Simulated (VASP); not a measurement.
All values below come from PBE GGA, VASP's PBE PAW potentials (set 64) (plane waves; VASP 6.6.1).

The input files of a VASP run:

**POSCAR**
```
Li
1
   -1.7483782573     1.7483782573     1.7140963307
    1.7483782573    -1.7483782573     1.7140963307
    1.7483782573     1.7483782573    -1.7140963307
Li
1
Direct
  0.0000000000   0.0000000000   0.0000000000
```

### KPOINTS
```
kpoints
0
gamma
 14 14 14
0 0 0
```

INCAR:
```
! general
SYSTEM  =  Li
PREC    =  Accurate
ENCUT   =  600
LREAL   =  F
LASPH   =  T

! electronic loop
EDIFF   =  1E-7
NELM    =  100
ALGO    =  Normal

! smearing
ISMEAR  =  1
SIGMA   =  0.1

! functional
GGA     =  PE

! ions
ISIF    =  2

! output
LWAVE   =  F
LCHARG  =  F
```

POTCAR, in this order: Li_sv (PBE.64 set). Program: vasp_std.

The resulting files:

OUTCAR:
```
 ion  position               nearest neighbor table
   1  0.000  0.000  0.000-
  LATTYP: Found a body centered tetragonal cell.
 ALAT       =     3.4967565146
 C/A-ratio  =     0.9803921569
 Subroutine PRICEL returns:
 Original cell was already a primitive cell.
 Subroutine GETGRP returns: Found 16 space group operations
The static configuration has the point symmetry D_4h.
The dynamic configuration has the point symmetry D_4h.
 Subroutine INISYM returns: Found 16 space group operations
 Subroutine IBZKPT returns following result:
 Found    244 irreducible k-points:

 Following reciprocal coordinates:
            Coordinates               Weight
  0.000000  0.000000  0.000000      1.000000
  0.071429  0.000000  0.000000      8.000000
  0.142857  0.000000  0.000000      8.000000
  0.214286  0.000000 -0.000000      8.000000
  0.285714  0.000000 -0.000000      8.000000
  0.357143 -0.000000  0.000000      8.000000
  0.428571  0.000000 -0.000000      8.000000
  0.500000  0.000000 -0.000000      4.000000
  0.071429  0.071429  0.000000      8.000000
  0.142857  0.071429  0.000000     16.000000
  0.214286  0.071429 -0.000000     16.000000
  0.285714  0.071429 -0.000000     16.000000
  0.357143  0.071429  0.000000     16.000000
  0.428571  0.071429 -0.000000     16.000000
  0.500000  0.071429 -0.000000     16.000000
 -0.428571  0.071429  0.000000     16.000000
 -0.357143  0.071429 -0.000000     16.000000
 -0.285714  0.071429  0.000000     16.000000
 -0.214286  0.071429  0.000000     16.000000
 -0.142857  0.071429 -0.000000     16.000000
 -0.071429  0.071429  0.000000      4.000000
  0.142857  0.142857  0.000000      8.000000
  0.214286  0.142857 -0.000000     16.000000
  0.285714  0.142857 -0.000000     16.000000
  0.357143  0.142857  0.000000     16.000000
  0.428571  0.142857 -0.000000     16.000000
  0.500000  0.142857 -0.000000     16.000000
 -0.428571  0.142857  0.000000     16.000000
 -0.357143  0.142857  0.000000     16.000000
 -0.285714  0.142857  0.000000     16.000000
 -0.214286  0.142857  0.000000     16.000000
 -0.142857  0.142857  0.000000      4.000000
  0.214286  0.214286 -0.000000      8.000000
  0.285714  0.214286 -0.000000     16.000000
  0.357143  0.214286  0.000000     16.000000
  0.428571  0.214286 -0.000000     16.000000
  0.500000  0.214286 -0.000000     16.000000
 -0.428571  0.214286  0.000000     16.000000
 -0.357143  0.214286 -0.000000     16.000000
 -0.285714  0.214286  0.000000     16.000000
   k-points           NKPTS =    244   k-points in BZ     NKDIM =    244   number of bands    NBANDS=      5
   number of dos      NEDOS =    301   number of ions     NIONS =      1
   total plane-waves  NPLWV =  13824
   dimension x,y,z NGX =    24 NGY =   24 NGZ =   24
   dimension x,y,z NGXF=    48 NGYF=   48 NGZF=   48
   ions per type =               1
   PREC   = accura    normal or accurate (medium, high low for compatibility)
   ISTART =      0    job   : 0-new  1-cont  2-samecut
   ICHARG =      2    charge: 1-file 2-atom 10-const
   ISPIN  =      1    spin polarized calculation?
   LNONCOLLINEAR =      F non collinear calculations
   LSORBIT =      F    spin-orbit coupling
   INIWAV =      1    electr: 0-lowe 1-rand  2-diag
   ENCUT  =  600.0 eV  44.10 Ry    6.64 a.u.   6.01  6.01  6.01*2*pi/ulx,y,z
   NELM   =    100;   NELMIN=  2; NELMDL= -5     # of ELM steps
   EDIFF  = 0.1E-06   stopping-criterion for ELM
   LREAL  =      F    real-space projection
   NLSPLINE    = F    spline interpolate recip. space projectors
   LMAXMIX     =    2 max onsite mixed and CHGCAR
...
```

### OSZICAR
```
       N       E                     dE             d eps       ncg     rms          rms(c)
DAV:   1     0.942315676974E+00    0.94232E+00   -0.74530E+02  2440   0.441E+02
DAV:   2    -0.169373230855E+01   -0.26360E+01   -0.24952E+01  3315   0.624E+01
DAV:   3    -0.189761801087E+01   -0.20389E+00   -0.20266E+00  3160   0.120E+01
DAV:   4    -0.190371240294E+01   -0.60944E-02   -0.60549E-02  3120   0.196E+00
DAV:   5    -0.190377451352E+01   -0.62111E-04   -0.62100E-04  3220   0.190E-01    0.235E-01
DAV:   6    -0.190266611719E+01    0.11084E-02   -0.28791E-04  4120   0.111E-01    0.133E-01
DAV:   7    -0.190207528912E+01    0.59083E-03   -0.67893E-04  4340   0.164E-01    0.275E-02
DAV:   8    -0.190207416346E+01    0.11257E-05   -0.81281E-06  2525   0.357E-02    0.878E-04
DAV:   9    -0.190207387440E+01    0.28906E-06   -0.54700E-07  3685   0.936E-03    0.401E-04
DAV:  10    -0.190207365538E+01    0.21902E-06   -0.31905E-08  1455   0.204E-03    0.585E-04
DAV:  11    -0.190207365278E+01    0.26017E-08   -0.96233E-09  1335   0.132E-03
   1 F= -.19020737E+01 E0= -.19019111E+01  d E =-.487519E-03
```

OUTCAR:
```
------------------------ aborting loop because EDIFF is reached ----------------------------------------
  FORCE on cell =-STRESS in cart. coord.  units (eV):
  Direction    XX          YY          ZZ          XY          YZ          ZX
  --------------------------------------------------------------------------------------
  Total       -0.0592397     -0.0592397     -0.0925340      0.0000000      0.0000000      0.0000000
  in kB       -4.5285344     -4.5285344     -7.0736907      0.0000000      0.0000000      0.0000000
  external PRESSURE =      -5.3769198 kB  Pullay stress =       0.0000000 kB
  volume of cell :       20.96
      direct lattice vectors                 reciprocal lattice vectors
    -1.748378257  1.748378257  1.714096331     0.000000000  0.285979306  0.291698892
     1.748378257 -1.748378257  1.714096331     0.285979306  0.000000000  0.291698892
     1.748378257  1.748378257 -1.714096331     0.285979306  0.285979306  0.000000000
 POSITION                                       TOTAL-FORCE (eV/Angst)
 -----------------------------------------------------------------------------------
      0.00000      0.00000      0.00000         0.000000     -0.000000      0.000000
 -----------------------------------------------------------------------------------
    total drift:                               -0.000000     -0.000000      0.000000
  FREE ENERGIE OF THE ION-ELECTRON SYSTEM (eV)
  ---------------------------------------------------
  free  energy   TOTEN  =        -1.9020736528 eV

  energy  without entropy=       -1.9015861338  energy(sigma->0) =       -1.90191115
```
(Selected blocks of OUTCAR.)

The compound is Li in the bcc structure. This cell was strained or had an atom moved on purpose.
